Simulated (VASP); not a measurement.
# HfPb2O4 (P1) in VASP: single point with PBEsol

Aim: the single point of HfPb2O4 with PBEsol.

Everything below comes from runs of VASP 6.6.1. Logs are shortened: lines on timing, memory, paths and dates and some standing lists are left out, and cuts for length are marked.

### 1 The cell of the first run

The typed cell holds 7 atoms: a = 6.165 Å, b = 6.395 Å, c = 6.508 Å, α = 111.96°, β = 119.48°, γ = 117.53°.

### 2 Single point, PBEsol

Contents of INCAR:

```
SYSTEM = HfPb2O4
PREC     = Accurate       ! precision mode
ENCUT    = 600            ! plane-wave cutoff, eV
EDIFF    = 1E-6           ! SCF threshold, eV
ISMEAR   = -1             ! smearing method
SIGMA    = 0.05           ! smearing width, eV
LREAL    = .FALSE.        ! projectors in reciprocal space
LASPH    = .TRUE.         ! aspherical terms in the spheres
NELM     = 120            ! most SCF steps
ALGO     = Normal         ! electronic algorithm
ISIF     = 2              ! what is computed and relaxed
LWAVE    = .FALSE.        ! write WAVECAR
LCHARG   = .FALSE.        ! write CHGCAR
GGA      = PS             ! functional
NBANDS   = 40             ! bands
GGA_COMPAT= .FALSE.
```

Contents of KPOINTS:

```
Automatic mesh
0
G
  4 4 4
  0 0 0
```

Contents of POSCAR:

```
HfPb2O4
1.0
   -4.5347386089      2.8928598845      3.0132387262
    3.4785531438     -4.2534718992      3.2713017742
    3.6044018777      3.3007548778     -4.2979487143
Hf Pb O
1 2 4
Direct
   -0.0719598648     -0.0623232269     -0.0670155247
    0.8713800277      0.2500774516      0.6184292579
   -0.0488799997      0.5874782792      0.2838146875
    0.3349633716      0.3940279214      0.4771630325
    1.1316149236      1.0723733247      0.7979299415
    0.1389061581      0.7792113830      0.0901890364
    0.6780239732      0.0724751747     -0.2028959882
```

Potentials or basis: VASP PAW PBE potentials, release 64 (Hf_pv, Pb_d, O).

Run with:

```bash
$ cat potpaw_PBE.64/Hf_pv/POTCAR potpaw_PBE.64/Pb_d/POTCAR potpaw_PBE.64/O/POTCAR > POTCAR
$ mpirun -np 1 vasp_std > vasp.out
```

OUTCAR:

```text
SYSTEM = HfPb2O4
   PREC = Accurate
   ENCUT = 600
   EDIFF = 1E-6
   ISMEAR = -1
   LREAL = .FALSE.
   LASPH = .TRUE.
   NELM = 120
   ISIF = 2
   GGA = PS

 ion  position               nearest neighbor table
   1  0.928  0.938  0.933-   5 1.93   4 2.03   4 2.03   7 2.09   6 2.11   2 3.36   3 3.75   3 3.81
                             3 3.81   2 3.84   2 3.85
   2  0.871  0.250  0.618-   7 2.27   6 2.38   6 2.39   5 2.46   1 3.36   3 3.64   3 3.69   3 3.69
                             1 3.84   1 3.85
   3  0.951  0.587  0.284-   7 2.35   7 2.35   6 2.39   5 2.73   5 2.73   2 3.64   2 3.69   2 3.69
                             1 3.75   1 3.81   1 3.81
   4  0.335  0.394  0.477-   1 2.03   1 2.03
   5  0.132  0.072  0.798-   1 1.93   2 2.46   3 2.73   3 2.73
   6  0.139  0.779  0.090-   1 2.11   2 2.38   2 2.39   3 2.39
   7  0.678  0.072  0.797-   1 2.09   2 2.27   3 2.35   3 2.35

  LATTYP: Found a triclinic cell.
 ALAT       =     6.3948237247
 B/A-ratio  =     1.6723931027
 C/A-ratio  =     0.5893569475
 COS(alpha) =     0.0014896364
 COS(beta)  =     0.2950290907
 COS(gamma) =     0.8254838851

  Lattice vectors:

 A1 = (  -3.4785531438,   4.2534718992,  -3.2713017742)
 A2 = (   0.1258487339,   7.5542267770,  -7.5692504885)
 A3 = (  -2.5482164126,  -1.9401428631,  -1.9865917861)

Analysis of symmetry for initial positions (statically):
=====================================================================
 Subroutine PRICEL returns:
 Original cell was already a primitive cell.

 Routine SETGRP: Setting up the symmetry group for a
 triclinic supercell.

 Subroutine GETGRP returns: Found  1 space group operations
 (whereof  1 operations were pure point group operations)
 out of a pool of  2 trial point group operations.

The static configuration has the point symmetry C_1 .

Analysis of symmetry for dynamics (positions and initial velocities):
=====================================================================
 Subroutine PRICEL returns:
 Original cell was already a primitive cell.

 Routine SETGRP: Setting up the symmetry group for a
 triclinic supercell.

 Subroutine GETGRP returns: Found  1 space group operations
 (whereof  1 operations were pure point group operations)
 out of a pool of  2 trial point group operations.

The dynamic configuration has the point symmetry C_1 .

 Subroutine INISYM returns: Found  1 space group operations
 (whereof  1 operations are pure point group operations),
 and found     1 'primitive' translations

----------------------------------------------------------------------------------------

                                     Primitive cell

  volume of cell :     124.2188

  direct lattice vectors                    reciprocal lattice vectors
    -4.534738609  2.892859884  3.013238726     0.060243998  0.215279195  0.215853537
     3.478553144 -4.253471899  3.271301774     0.180160497  0.069467333  0.204438333
     3.604401878  3.300754878 -4.297948714     0.179362052  0.203803320  0.074267456

  length of vectors
     6.165395379  6.394823725  6.508383733     0.310752667  0.281209081  0.281464374

  position of ions in fractional coordinates (direct lattice)
     0.928040135  0.937676773  0.932984475
     0.871380028  0.250077452  0.618429258
     0.951120000  0.587478279  0.283814687
     0.334963372  0.394027921  0.477163033
     0.131614924  0.072373325  0.797929942
     0.138906158  0.779211383  0.090189036
     0.678023973  0.072475175  0.797104012

  ion indices of the primitive-cell ions
   primitive index   ion index
                 1           1
                 2           2
                 3           3
                 4           4
                 5           5
                 6           6
                 7           7

----------------------------------------------------------------------------------------

 KPOINTS: Automatic mesh

Automatic generation of k-mesh.
 Grid dimensions read from file:
 generate k-points for:    4    4    4

 Generating k-lattice:

  Cartesian coordinates                     Fractional coordinates (reciprocal lattice)
     0.015060999  0.053819799  0.053963384     0.250000000  0.000000000 -0.000000000
     0.045040124  0.017366833  0.051109583     0.000000000  0.250000000 -0.000000000
     0.044840513  0.050950830  0.018566864     0.000000000 -0.000000000  0.250000000

  Length of vectors
     0.077688167  0.070302270  0.070366094

  Shift w.r.t. Gamma in fractional coordinates (k-lattice)
     0.000000000  0.000000000  0.000000000

 Subroutine IBZKPT returns following result:
 ===========================================

 Found     36 irreducible k-points:

 Following reciprocal coordinates:
            Coordinates               Weight
  0.000000  0.000000  0.000000      1.000000
  0.250000  0.000000 -0.000000      2.000000
  0.500000  0.000000 -0.000000      1.000000
 -0.000000  0.250000 -0.000000      2.000000
  0.250000  0.250000 -0.000000      2.000000
  0.500000  0.250000 -0.000000      2.000000
[... 16 lines left out ...]
  0.000000 -0.250000  0.250000      2.000000
  0.250000 -0.250000  0.250000      2.000000
 [... further k-points ...]
   k-points           NKPTS =     36   k-points in BZ     NKDIM =     36   number of bands    NBANDS=     40
   number of dos      NEDOS =    301   number of ions     NIONS =      7
   total plane-waves  NPLWV = 145800
   dimension x,y,z NGX =    50 NGY =   54 NGZ =   54
   dimension x,y,z NGXF=   100 NGYF=  108 NGZF=  108
   ions per type =               1   2   4
   NGX,Y,Z   is equivalent  to a cutoff of  13.48, 14.04, 13.79 a.u.
   NGXF,Y,Z  is equivalent  to a cutoff of  26.96, 28.08, 27.59 a.u.
 SYSTEM =  HfPb2O4
   PREC   = accura    normal or accurate (medium, high low for compatibility)
   ISTART =      0    job   : 0-new  1-cont  2-samecut
   ICHARG =      2    charge: 1-file 2-atom 10-const
   ISPIN  =      1    spin polarized calculation?
   LNONCOLLINEAR =      F non collinear calculations
   LSORBIT =      F    spin-orbit coupling
   LASPH  =      T    aspherical Exc in radial PAW
   ENCUT  =  600.0 eV  44.10 Ry    6.64 a.u.  12.31 12.77 13.00*2*pi/ulx,y,z
   NELM   =    120;   NELMIN=  2; NELMDL= -5     # of ELM steps
   EDIFF  = 0.1E-05   stopping-criterion for ELM
   LREAL  =      F    real-space projection
   EDIFFG = 0.1E-04   stopping-criterion for IOM
   NSW    =      0    number of steps for IOM
   IBRION =     -1    ionic relax: 0-MD 1-quasi-New 2-CG
   NFREE  =      0    steps in history (QN), initial steepest desc. (CG)
   ISIF   =      2    stress and relaxation
   ISYM   =      2    0-nonsym 1-usesym 2-fastsym
   POTIM  = 0.5000    time-step for ionic-motion
   TEBEG  =    0.0;   TEEND  =   0.0 temperature during run
   PSTRESS=    0.0 pullay stress
   NELECT =      62.0000    total number of electrons
   NUPDOWN=      -1.0000    fix difference up-down
   EMIN   =  10.00;   EMAX   =-10.00  energy-range for DOS
   EFERMI =   0.00;   METHOD = LEGACY
   ISMEAR =    -1;   SIGMA  =   0.05  broadening in eV -4-tet -1-fermi 0-gaus
   EFERMI_NEDOS =   21; number of points for ismear=-14 and -15
   IALGO  =     38    algorithm
   IMIX   =      4    mixing-type and parameters
     AMIX     =   0.40;   BMIX     =  1.00
     AMIX_MAG =   1.60;   BMIX_MAG =  1.00
  volume/ion in A,a.u.               =      17.75       119.75
  Fermi-wavevector in a.u.,A,eV,Ry     =   1.298603  2.454003 22.944438  1.686369
  Thomas-Fermi vector in A             =   2.429920
   LORBIT       =      0    0 simple, 1 ext, 2 COOP (PROOUT), +10 PAW based schemes
   GGA     = PS    functional components
   LHFCALC =     F    Hartree Fock is set to
   AEXX    =    0.0000 exact exchange contribution
   IVDW    =     0    specifies the selected vdW correction
   LEPSILON=     F    determine dielectric tensor
   LRPA    =     F    only Hartree local field effects (RPA)
 non-spin polarized calculation
  energy-cutoff  :      600.00
  volume of cell :      124.22
 maximum number of plane-waves:      4177
 NGX is ok and might be reduce to    50
   NGX = 25   NGY = 25   NGZ = 25

 number of electron      62.0000000 magnetization

 Free energy of the ion-electron system (eV)
  ---------------------------------------------------
  ext. energy  EPLUGINS =         0.00000000
  ---------------------------------------------------
  free energy    TOTEN  =       -53.55738641 eV

  energy without entropy =      -53.55738640  energy(sigma->0) =      -53.55738641

 E-fermi :   4.2953     XC(G=0): -10.0827

 val. band max:        3.4325033643   @ k =   0.0000   0.0000   0.0000
 cond. band min:       5.1236837748   @ k =  -0.0000   0.2500   0.2500
 fundamental gap:      1.6911804105
 Fermi energy:         4.2952732601

 k-point     1 :       0.0000    0.0000    0.0000
  band No.  band energies     occupation
      1     -25.9186      2.00000
      2     -25.7889      2.00000
      3     -25.6369      2.00000
      4     -14.3480      2.00000
      5     -13.7256      2.00000
      6     -13.1906      2.00000
[... 32 lines left out ...]
     39      10.2622      0.00000
     40      11.0491      0.00000

 k-point     2 :       0.2500    0.0000   -0.0000
  band No.  band energies     occupation
      1     -25.9113      2.00000
      2     -25.7844      2.00000
      3     -25.7525      2.00000
      4     -14.2649      2.00000
      5     -13.7727      2.00000
      6     -13.0376      2.00000
[... 32 lines left out ...]
     39       9.9208      0.00000
     40      10.0104      0.00000

 k-point     3 :       0.5000    0.0000   -0.0000
  band No.  band energies     occupation
      1     -25.8960      2.00000
      2     -25.8727      2.00000
      3     -25.7790      2.00000
      4     -14.2211      2.00000
      5     -13.8301      2.00000
      6     -12.9468      2.00000
[... 32 lines left out ...]
     39      10.1102      0.00000
     40      10.4739      0.00000

 k-point     4 :      -0.0000    0.2500   -0.0000
  band No.  band energies     occupation
      1     -25.9112      2.00000
      2     -25.7844      2.00000
      3     -25.7525      2.00000
      4     -14.2668      2.00000
      5     -13.7730      2.00000
      6     -13.0409      2.00000
[... 32 lines left out ...]
     39       9.9345      0.00000
     40      10.0992      0.00000
[... 772 lines left out ...]
     39       9.9372      0.00000
     40      10.4568      0.00000

 k-point    23 :       0.0000   -0.2500    0.2500
  band No.  band energies     occupation
      1     -25.9187      2.00000
      2     -25.7895      2.00000
      3     -25.6369      2.00000
      4     -14.2673      2.00000
      5     -13.7739      2.00000
      6     -13.1788      2.00000
[... 32 lines left out ...]
     39      10.7020      0.00000
     40      10.9083      0.00000

 k-point    24 :       0.2500   -0.2500    0.2500
  band No.  band energies     occupation
      1     -25.9113      2.00000
      2     -25.7850      2.00000
      3     -25.7524      2.00000
      4     -14.1817      2.00000
      5     -13.8315      2.00000
      6     -13.0192      2.00000
[... 32 lines left out ...]
     39       9.9701      0.00000
     40      10.3945      0.00000

 [... further k-points ...]

------------------------ aborting loop because EDIFF is reached ----------------------------------------

  FORCE on cell =-STRESS in cart. coord.  units (eV):
  Direction    XX          YY          ZZ          XY          YZ          ZX
  --------------------------------------------------------------------------------------
  -------------------------------------------------------------------------------------
  Total       -0.4202804     -0.5846593     -0.3604868      0.0864748      0.0113962     -0.1042193
  in kB       -5.4207862     -7.5409488     -4.6495676      1.1153544      0.1469890     -1.3442224
  external PRESSURE =      -5.8704342 kB  Pullay stress =       0.0000000 kB

 VOLUME and BASIS-vectors are now :
 -----------------------------------------------------------------------------
  energy-cutoff  :      600.00
  volume of cell :      124.22
      direct lattice vectors                 reciprocal lattice vectors
    -4.534738609  2.892859884  3.013238726     0.060243998  0.215279195  0.215853537
     3.478553144 -4.253471899  3.271301774     0.180160497  0.069467333  0.204438333
     3.604401878  3.300754878 -4.297948714     0.179362052  0.203803320  0.074267456

 POSITION                                       TOTAL-FORCE (eV/Angst)
 -----------------------------------------------------------------------------------
      2.41619      1.77586      1.85391         0.030671     -0.022735     -0.017470
     -0.85251      3.49837      0.78578        -0.013651     -0.003411      0.019502
     -1.24652      1.18944      3.56795         0.017888     -0.001123     -0.019027
      1.57156      0.86801      0.24749        -0.051750     -0.004651      0.071937
      2.53098      2.70668     -2.79612         0.037967      0.025781     -0.074595
      2.40570     -2.61483      2.57997         0.052685     -0.112787      0.039292
      0.05053      4.28420     -1.14578        -0.073810      0.118925     -0.019639
 -----------------------------------------------------------------------------------
    total drift:                               -0.000040     -0.000042      0.000058

  FREE ENERGIE OF THE ION-ELECTRON SYSTEM (eV)
  ---------------------------------------------------
  free  energy   TOTEN  =       -53.5573864089 eV

  energy  without entropy=      -53.5573864015  energy(sigma->0) =      -53.55738641
```

It took 8.7 min on 1 thread of Oxide Virtual Turin-like, shared host; peak memory 0.46 GiB.

What came out:

```
Free energy            : -53.5574 eV
Pressure               : -0.6 GPa
Largest force          : 0.141 eV/Å
Band gap on the k mesh : 1.69 eV (least direct gap 1.83 eV)
```

Forces in eV/Å, atoms in the order of the input:
```
Hf   0.031 -0.023 -0.017
Pb  -0.014 -0.003  0.020
Pb   0.018 -0.001 -0.019
O   -0.052 -0.005  0.072
O    0.038  0.026 -0.075
O    0.053 -0.113  0.039
O   -0.074  0.119 -0.020
```

Caveat: the k points lie up to 0.44 Å⁻¹ apart; the PAW data sets were made with another functional, which shifts forces and pressure a little; spin-orbit coupling is left out, which moves the levels of the heavy elements.
